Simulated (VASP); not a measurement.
A 71-atom supercell of GaN (wurtzite) holds Ge on the Ga site with a neighbouring N vacancy in charge state +1. It is relaxed twice, with the total moment held at 1 and at 3 μB. The numbers are results of PBE GGA, VASP's PBE PAW potentials (set 64) (plane waves; VASP), not measurements. Numerical set-up: PREC = Normal, LREAL = Auto, ISYM = 0, NELECT = 283.0, EDIFF = 1E-5, 400 eV cut-off, 1×1×1 Γ-centred mesh, Gaussian smearing of 0.050 eV, potentials Ga N Ge.

The cell is charged, with a uniform compensating background. The supercell is sampled at Γ alone, which is coarse: total energies, pressure and levels can be off, energies of defects by several tenths of an eV.

Problem. Which spin state lies lower, and by how much?

Solution. The state with 1 μB lies lower, by 2.09 eV.

The cell is a supercell with a defect, built from GaN (wurtzite).
